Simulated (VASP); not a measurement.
# NbSiO4 (P2/c) in VASP: density of states with PBE

Aim: the density of states of NbSiO4 with PBE.

All numbers are computed with VASP 6.6.1; they aren't measurements. Logs are shortened: lines on timing, memory, paths and dates and some standing lists are left out, and cuts for length are marked.

### 1 The structure

The structure is monoclinic, space group P2/c (No. 13). Conventional cell: a = 4.541 Å, b = 5.404 Å, c = 4.787 Å, α = 90.00°, β = 90.02°, γ = 90.00°. Around Nb (site symmetry 2) lie 6 O at 2.05 to 2.08 Å. Si (site symmetry 2) has 6 O at 1.77 to 1.84 Å as nearest neighbours. O (site symmetry 1) has 1 Si at 1.77 Å as nearest neighbours. O (site symmetry 1) is surrounded by 2 Si at 1.81 to 1.84 Å and 1 Nb at 2.05 Å.

The cell was built by a generator and needn't be a form met in nature.

### 2 Density of states, PBE

File POSCAR:

```
NbSiO4
1.0
    4.5413660000      0.0000000000      0.0000000000
    0.0000000000      5.4040600000      0.0000000000
   -0.0014540000      0.0000000000      4.7873940000
Nb Si O
2 2 8
Direct
    0.0000000000      0.6450980000      0.7500000000
    0.0000000000      0.3549020000      0.2500000000
    0.5000000000      0.8662650000      0.2500000000
    0.5000000000      0.1337350000      0.7500000000
    0.7442910000      0.6440420000      0.1102790000
    0.2557090000      0.6440420000      0.3897210000
    0.2911390000      0.8884800000      0.9301130000
    0.7088610000      0.8884800000      0.5698870000
    0.2557090000      0.3559580000      0.8897210000
    0.7442910000      0.3559580000      0.6102790000
    0.7088610000      0.1115200000      0.0698870000
    0.2911390000      0.1115200000      0.4301130000
```

File INCAR.step1:

```
  PREC = Accurate
  ENCUT = 520
  EDIFF = 1E-6
  ISMEAR = 0
  SIGMA = 0.1
  LREAL = F
  LASPH = T
  NELM = 80
  ALGO = Fast
  ISIF = 2
  LWAVE = F
  LCHARG = T
  LMAXMIX = 4
  GGA = PE
  KPAR = 8
```

File KPOINTS.step1:

```
regular mesh
0
Gamma
  8 6 6
```

File INCAR.step2:

```
  PREC = Accurate
  ENCUT = 520
  EDIFF = 1E-6
  ISMEAR = -5
  SIGMA = 0.1
  LREAL = F
  LASPH = T
  NELM = 80
  ALGO = Fast
  ISIF = 2
  LWAVE = F
  LCHARG = F
  LMAXMIX = 4
  GGA = PE
  LORBIT = 10
  KPAR = 8
  NEDOS = 2001
  ICHARG = 11
```

File KPOINTS.step2:

```
regular mesh
0
Gamma
  12 9 9
```

Potentials or basis: VASP PAW PBE potentials, release 64 (Nb_sv, Si, O).

Launch:

```bash
$ cat potpaw_PBE.64/Nb_sv/POTCAR potpaw_PBE.64/Si/POTCAR potpaw_PBE.64/O/POTCAR > POTCAR
$ cp INCAR.step1 INCAR
$ cp KPOINTS.step1 KPOINTS
$ mpirun -np 8 vasp_std > vasp.out
$ cp INCAR.step2 INCAR
$ cp KPOINTS.step2 KPOINTS
$ mpirun -np 8 vasp_std > vasp.out
```

OUTCAR:

```text
PREC = Accurate
   ENCUT = 520
   EDIFF = 1E-6
   ISMEAR = -5
   LREAL = F
   LASPH = T
   NELM = 80
   ISIF = 2
   GGA = PE
   LORBIT = 10
   ICHARG = 11

 ion  position               nearest neighbor table
   1  0.000  0.645  0.750-   7 2.05   8 2.05   9 2.06  10 2.06   5 2.08   6 2.08   2 2.86   2 2.86

   2  0.000  0.355  0.250-  11 2.05  12 2.05   5 2.06   6 2.06   9 2.08  10 2.08   1 2.86   1 2.86

   3  0.500  0.866  0.250-   5 1.77   6 1.77   7 1.81   8 1.81  11 1.84  12 1.84   4 2.80   4 2.80

   4  0.500  0.134  0.750-   9 1.77  10 1.77  11 1.81  12 1.81   7 1.84   8 1.84   3 2.80   3 2.80

   5  0.744  0.644  0.110-   3 1.77   2 2.06   1 2.08
   6  0.256  0.644  0.390-   3 1.77   2 2.06   1 2.08
   7  0.291  0.888  0.930-   3 1.81   4 1.84   1 2.05
   8  0.709  0.888  0.570-   3 1.81   4 1.84   1 2.05
   9  0.256  0.356  0.890-   4 1.77   1 2.06   2 2.08
  10  0.744  0.356  0.610-   4 1.77   1 2.06   2 2.08
  11  0.709  0.112  0.070-   4 1.81   3 1.84   2 2.05
  12  0.291  0.112  0.430-   4 1.81   3 1.84   2 2.05

  LATTYP: Found a simple monoclinic cell.
 ALAT       =     4.5413660000
 B/A-ratio  =     1.1899635484
 C/A-ratio  =     1.0541749378
 COS(beta)  =    -0.0003037143

  Lattice vectors:

 A1 = (   4.5413660000,   0.0000000000,   0.0000000000)
 A2 = (   0.0000000000,   5.4040600000,   0.0000000000)
 A3 = (  -0.0014540000,   0.0000000000,   4.7873940000)

Analysis of symmetry for initial positions (statically):
=====================================================================
 Subroutine PRICEL returns:
 Original cell was already a primitive cell.

 Routine SETGRP: Setting up the symmetry group for a
 simple monoclinic supercell.

 Subroutine GETGRP returns: Found  4 space group operations
 (whereof  2 operations were pure point group operations)
 out of a pool of  4 trial point group operations.

The static configuration has the point symmetry S_2 .
 The point group associated with its full space group is C_2h.

Analysis of symmetry for dynamics (positions and initial velocities):
=====================================================================
 Subroutine PRICEL returns:
 Original cell was already a primitive cell.

 Routine SETGRP: Setting up the symmetry group for a
 simple monoclinic supercell.

 Subroutine GETGRP returns: Found  4 space group operations
 (whereof  2 operations were pure point group operations)
 out of a pool of  4 trial point group operations.

The dynamic configuration has the point symmetry S_2 .
 The point group associated with its full space group is C_2h.

 Subroutine INISYM returns: Found  4 space group operations
 (whereof  2 operations are pure point group operations),
 and found     1 'primitive' translations

----------------------------------------------------------------------------------------

                                     Primitive cell

  volume of cell :     117.4913

  direct lattice vectors                    reciprocal lattice vectors
     4.541366000  0.000000000  0.000000000     0.220198064  0.000000000  0.000066877
     0.000000000  5.404060000  0.000000000     0.000000000  0.185046058  0.000000000
    -0.001454000  0.000000000  4.787394000     0.000000000  0.000000000  0.208881909

  length of vectors
     4.541366000  5.404060000  4.787394221     0.220198074  0.185046058  0.208881909

  position of ions in fractional coordinates (direct lattice)
     1.000000000  0.645098000  0.750000000
     1.000000000  0.354902000  0.250000000
     0.500000000  0.866265000  0.250000000
     0.500000000  0.133735000  0.750000000
     0.744291000  0.644042000  0.110279000
     0.255709000  0.644042000  0.389721000
     0.291139000  0.888480000  0.930113000
     0.708861000  0.888480000  0.569887000
     0.255709000  0.355958000  0.889721000
     0.744291000  0.355958000  0.610279000
     0.708861000  0.111520000  0.069887000
     0.291139000  0.111520000  0.430113000

  ion indices of the primitive-cell ions
   primitive index   ion index
                 1           1
                 2           2
                 3           3
                 4           4
                 5           5
                 6           6
                 7           7
[... 25 lines left out ...]
     0.000000000  0.000000000  0.000000000

 TETIRR: Found   2914 inequivalent tetrahedra from     5832

 Subroutine IBZKPT returns following result:
 ===========================================

 Found    275 irreducible k-points:

 Following reciprocal coordinates:
            Coordinates               Weight
  0.000000  0.000000  0.000000      1.000000
  0.083333  0.000000  0.000000      2.000000
  0.166667  0.000000 -0.000000      2.000000
  0.250000  0.000000 -0.000000      2.000000
  0.333333  0.000000 -0.000000      2.000000
  0.416667  0.000000 -0.000000      2.000000
[... 16 lines left out ...]
  0.083333  0.333333  0.000000      4.000000
  0.166667  0.333333 -0.000000      4.000000
 [... further k-points ...]
   k-points           NKPTS =    275   k-points in BZ     NKDIM =    275   number of bands    NBANDS=     49
   number of dos      NEDOS =   2001   number of ions     NIONS =     12
   total plane-waves  NPLWV =  51840
   dimension x,y,z NGX =    36 NGY =   40 NGZ =   36
   dimension x,y,z NGXF=    72 NGYF=   80 NGZF=   72
   ions per type =               2   2   8
   NGX,Y,Z   is equivalent  to a cutoff of  13.18, 12.31, 12.50 a.u.
   NGXF,Y,Z  is equivalent  to a cutoff of  26.36, 24.61, 25.00 a.u.
 SYSTEM =  unknown system
   PREC   = accura    normal or accurate (medium, high low for compatibility)
   ISTART =      0    job   : 0-new  1-cont  2-samecut
   ICHARG =     11    charge: 1-file 2-atom 10-const
   ISPIN  =      1    spin polarized calculation?
   LNONCOLLINEAR =      F non collinear calculations
   LSORBIT =      F    spin-orbit coupling
   LASPH  =      T    aspherical Exc in radial PAW
   ENCUT  =  520.0 eV  38.22 Ry    6.18 a.u.   8.44 10.05  8.90*2*pi/ulx,y,z
   NELM   =     80;   NELMIN=  2; NELMDL=  0     # of ELM steps
   EDIFF  = 0.1E-05   stopping-criterion for ELM
   LREAL  =      F    real-space projection
[... 7 lines left out ...]
   TEBEG  =    0.0;   TEEND  =   0.0 temperature during run
   PSTRESS=    0.0 pullay stress
   NELECT =      82.0000    total number of electrons
   NUPDOWN=      -1.0000    fix difference up-down
   EMIN   =  10.00;   EMAX   =-10.00  energy-range for DOS
   EFERMI =   0.00;   METHOD = LEGACY
   ISMEAR =    -5;   SIGMA  =   0.10  broadening in eV -4-tet -1-fermi 0-gaus
   EFERMI_NEDOS =   21; number of points for ismear=-14 and -15
   IALGO  =     68    algorithm
   IMIX   =      4    mixing-type and parameters
     AMIX     =   0.40;   BMIX     =  1.00
     AMIX_MAG =   1.60;   BMIX_MAG =  1.00
  volume/ion in A,a.u.               =       9.79        66.07
  Fermi-wavevector in a.u.,A,eV,Ry     =   1.452148  2.744162 28.691059  2.108733
  Thomas-Fermi vector in A             =   2.569563
   LORBIT       =     10    0 simple, 1 ext, 2 COOP (PROOUT), +10 PAW based schemes
   GGA     = PE    functional components
   LHFCALC =     F    Hartree Fock is set to
   AEXX    =    0.0000 exact exchange contribution
   IVDW    =     0    specifies the selected vdW correction
   LEPSILON=     F    determine dielectric tensor
   LRPA    =     F    only Hartree local field effects (RPA)
 non-spin polarized calculation
 RMM-DIIS sequential band-by-band and
 Fermi weights with tetrahedron method with Bloechl corrections
  energy-cutoff  :      520.00
  volume of cell :      117.49
 maximum number of plane-waves:      3187
 NGX is ok and might be reduce to    36

 number of electron      81.9999978 magnetization

 Free energy of the ion-electron system (eV)
  ---------------------------------------------------
  ext. energy  EPLUGINS =         0.00000000
  ---------------------------------------------------
  free energy    TOTEN  =      -101.24576326 eV

  energy without entropy =     -101.24576326  energy(sigma->0) =     -101.24576326

 E-fermi :   8.4715     XC(G=0): -11.7750

 val. band max:        8.4847402270   @ k =  -0.1667   0.0000   0.2222
 cond. band min:       8.4719844650   @ k =   0.0833   0.4444   0.4444
 fundamental gap:     -0.0127557620
 Fermi energy:         8.4714767713

 k-point     1 :       0.0000    0.0000    0.0000
  band No.  band energies     occupation
      1     -47.9845      2.00000
      2     -47.8718      2.00000
      3     -24.4615      2.00000
      4     -24.2209      2.00000
      5     -24.1849      2.00000
      6     -24.0042      2.00000
[... 1237 lines left out ...]
     48      13.0344      0.00000
     49      13.6583      0.00000

 [... further k-points ...]

------------------------ aborting loop because EDIFF is reached ----------------------------------------

  FORCE on cell =-STRESS in cart. coord.  units (eV):
  Direction    XX          YY          ZZ          XY          YZ          ZX
  --------------------------------------------------------------------------------------
  -------------------------------------------------------------------------------------
  Total       -0.0985982     -0.0932252     -0.0634969      0.0000000      0.0000000     -0.0095180
  in kB       -1.3445407     -1.2712710     -0.8658790      0.0000000      0.0000000     -0.1297921
  external PRESSURE =      -1.1605636 kB  Pullay stress =       0.0000000 kB

 VOLUME and BASIS-vectors are now :
 -----------------------------------------------------------------------------
  energy-cutoff  :      520.00
  volume of cell :      117.49
      direct lattice vectors                 reciprocal lattice vectors
     4.541366000  0.000000000  0.000000000     0.220198064  0.000000000  0.000066877
     0.000000000  5.404060000  0.000000000     0.000000000  0.185046058  0.000000000
    -0.001454000  0.000000000  4.787394000     0.000000000  0.000000000  0.208881909

 POSITION                                       TOTAL-FORCE (eV/Angst)
 -----------------------------------------------------------------------------------
     -0.00109      3.48615      3.59055        -0.000000     -0.007280      0.000000
     -0.00036      1.91791      1.19685        -0.000000      0.007280      0.000000
      2.27032      4.68135      1.19685        -0.000000     -0.004255      0.000000
      2.26959      0.72271      3.59055        -0.000000      0.004255     -0.000000
      3.37994      3.48044      0.52795        -0.009644      0.016133      0.001502
      1.16070      3.48044      1.86575         0.009644      0.016133     -0.001502
      1.32082      4.80140      4.45282         0.003579     -0.006894     -0.000698
      3.21837      4.80140      2.72827        -0.003579     -0.006894      0.000698
      1.15997      1.92362      4.25944         0.009644     -0.016133     -0.001502
      3.37921      1.92362      2.92165        -0.009644     -0.016133      0.001502
      3.21910      0.60266      0.33458        -0.003579      0.006894      0.000698
      1.32154      0.60266      2.05912         0.003579      0.006894     -0.000698
 -----------------------------------------------------------------------------------
    total drift:                                0.000000      0.000000      0.000000

  FREE ENERGIE OF THE ION-ELECTRON SYSTEM (eV)
  ---------------------------------------------------
  free  energy   TOTEN  =      -101.2457632567 eV

  energy  without entropy=     -101.2457632567  energy(sigma->0) =     -101.24576326

 total charge

# of ion       s       p       d       tot
------------------------------------------
    1        2.172   6.090   2.162  10.424
    2        2.172   6.090   2.162  10.424
    3        0.595   0.831   0.000   1.426
    4        0.595   0.831   0.000   1.426
    5        1.559   3.557   0.000   5.115
    6        1.559   3.557   0.000   5.115
    7        1.558   3.587   0.000   5.145
    8        1.558   3.587   0.000   5.145
    9        1.559   3.557   0.000   5.115
   10        1.559   3.557   0.000   5.115
   11        1.558   3.587   0.000   5.145
   12        1.558   3.587   0.000   5.145
--------------------------------------------------
tot         18.002  42.416   4.324  64.741
```

Run time: 5.1 min. Hardware: 8 MPI ranks of Intel Xeon Platinum 8559C (Emerald Rapids), shared host; peak memory 1.1 GiB.

Results:

| Quantity | Value |
| --- | --- |
| Valence electrons inside the program's atomic spheres | Nb 10.42; Si 1.43; O 5.12, 5.14 |

States per cell in windows of 1 eV (zero at the Fermi level; states under -8 eV left out):
```
from (eV)  total  Nb1_d  Nb2_d  O5_p  O6_p  O9_p  O10_p
     -8.0   5.63   0.19   0.19  0.33  0.33  0.33   0.33
     -7.0   5.36   0.21   0.21  0.44  0.44  0.44   0.44
     -6.0   7.89   0.37   0.37  0.61  0.61  0.61   0.61
     -5.0   8.99   0.26   0.26  0.64  0.64  0.64   0.64
     -4.0   8.10   0.16   0.16  0.72  0.72  0.72   0.72
     -3.0   5.04   0.09   0.09  0.45  0.45  0.45   0.45
     -2.0   0.00   0.00   0.00  0.00  0.00  0.00   0.00
     -1.0   2.06   0.61   0.61  0.06  0.06  0.06   0.06
      0.0   2.49   0.78   0.78  0.06  0.06  0.06   0.06
      1.0   3.27   1.07   1.07  0.06  0.06  0.06   0.06
      2.0   4.32   1.55   1.55  0.10  0.10  0.10   0.10
      3.0   0.28   0.08   0.08  0.00  0.00  0.00   0.00
      4.0   4.18   1.24   1.24  0.08  0.08  0.08   0.08
      5.0   1.54   0.47   0.47  0.03  0.03  0.03   0.03
      6.0   0.00   0.00   0.00  0.00  0.00  0.00   0.00
      7.0   0.00   0.00   0.00  0.00  0.00  0.00   0.00
```

Caveat: tetrahedron occupations give inexact forces and stress in metals.
